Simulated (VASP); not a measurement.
All values below come from PBE GGA, VASP's PBE PAW potentials (set 64) (plane waves; VASP).

Input for VASP

**KPOINTS**
```
k-points along high-symmetry lines
10
Line-mode
Reciprocal
  0.000000   0.000000   0.000000 ! GAMMA
 -0.000000   0.500000   0.000000 ! M

 -0.000000   0.500000   0.000000 ! M
 -0.333333   0.666667   0.000000 ! K

 -0.333333   0.666667   0.000000 ! K
  0.000000   0.000000   0.000000 ! GAMMA

  0.000000   0.000000   0.000000 ! GAMMA
  0.000000   0.000000   0.500000 ! A

  0.000000   0.000000   0.500000 ! A
 -0.000000   0.500000   0.500000 ! L

 -0.000000   0.500000   0.500000 ! L
 -0.333333   0.666667   0.500000 ! H

 -0.333333   0.666667   0.500000 ! H
  0.000000   0.000000   0.500000 ! A

 -0.000000   0.500000   0.500000 ! L
 -0.000000   0.500000   0.000000 ! M

 -0.333333   0.666667   0.500000 ! H
 -0.333333   0.666667   0.000000 ! K
```

INCAR:
```
ALGO = Normal
EDIFF = 1E-7
ENCUT = 400
GGA = PE
ICHARG = 11
ISMEAR = 0
LASPH = T
LCHARG = F
LMAXMIX = 4
LORBIT = 11
LREAL = F
LWAVE = F
NELM = 100
PREC = Accurate
SIGMA = 0.05
SYSTEM = Zn
```

### POSCAR
```
Zn
1
    1.3356537047    -2.3134205093     0.0000000000
    1.3356537047     2.3134205093     0.0000000000
    0.0000000000    -0.0000000000     4.8533396134
Zn
2
Direct
  0.3333330000   0.6666670000   0.2500000000
  0.6666670000   0.3333330000   0.7500000000
```

POTCAR, in this order: Zn (PBE.64 set). Program: vasp_std. Read from the step before: CHGCAR.

The resulting files:

OSZICAR:
```
       N       E                     dE             d eps       ncg     rms          rms(c)
DAV:   1     0.852776985139E+02    0.85278E+02   -0.11173E+04  2944   0.204E+03
DAV:   2     0.120030013742E+01   -0.84077E+02   -0.82793E+02  2984   0.275E+02
DAV:   3    -0.113198668280E+01   -0.23323E+01   -0.23266E+01  3544   0.558E+01
DAV:   4    -0.113810628045E+01   -0.61196E-02   -0.61194E-02  3544   0.294E+00
DAV:   5    -0.113811560090E+01   -0.93204E-05   -0.93210E-05  3392   0.918E-02
DAV:   6    -0.113811563100E+01   -0.30104E-07   -0.30073E-07  3504   0.492E-03
   1 F= -.11381156E+01 E0= -.11361949E+01  d E =-.384152E-02
```

File OUTCAR:
```
 val. band max:        3.2513861275   @ k =  -0.3333   0.6667   0.0556

 cond. band min:       3.2849236596   @ k =   0.0000   0.5000   0.5000



 k-point     1 :       0.0000    0.0000    0.0000
  band No.  band energies     occupation
      1      -7.2943      2.00000
      2      -5.4101      2.00000
      3      -4.7024      2.00000
      4      -4.4894      2.00000
      5      -4.4894      2.00000
      6      -4.4324      2.00000
      7      -4.4324      2.00000
      8      -4.1355      2.00000
      9      -4.1355      2.00000
     10      -3.8987      2.00000
     11      -3.8987      2.00000
     12      -0.3911      2.00000
     13       0.4361      2.00000
     14      17.7011      0.00000
     15      20.3782      0.00000
     16      20.3787      0.00000

 k-point     2 :       0.0000    0.0556    0.0000
  band No.  band energies     occupation
      1      -7.2033      2.00000
      2      -5.3714      2.00000
      3      -4.6942      2.00000
      4      -4.4972      2.00000
      5      -4.4679      2.00000
      6      -4.4420      2.00000
      7      -4.4123      2.00000
      8      -4.1540      2.00000
      9      -4.1444      2.00000
     10      -3.9511      2.00000
     11      -3.8970      2.00000
     12      -0.2440      2.00000
     13       0.4843      2.00000
     14      17.7974      0.00000
     15      18.6745      0.00000
     16      19.4886      0.00000

 k-point     3 :       0.0000    0.1111    0.0000
  band No.  band energies     occupation
      1      -6.9338      2.00000
      2      -5.2664      2.00000
      3      -4.6775      2.00000
      4      -4.5136      2.00000
      5      -4.4609      2.00000
      6      -4.4056      2.00000
      7      -4.3538      2.00000
      8      -4.2215      2.00000
      9      -4.1690      2.00000
     10      -4.0693      2.00000
     11      -3.8935      2.00000
     12       0.1703      2.00000
     13       0.6353      2.00000
     14      16.0635      0.00000
...
```

The density is held fixed in this step, so its total energy and stress have no physical meaning.

Zn is a metal: bands cross the Fermi level between the sampled k-points, so the small gap between the printed "val. band max" and "cond. band min" comes from the coarse sampling of the path and is no real band gap.

The crystal is Zn in the hcp structure. It was relaxed first.
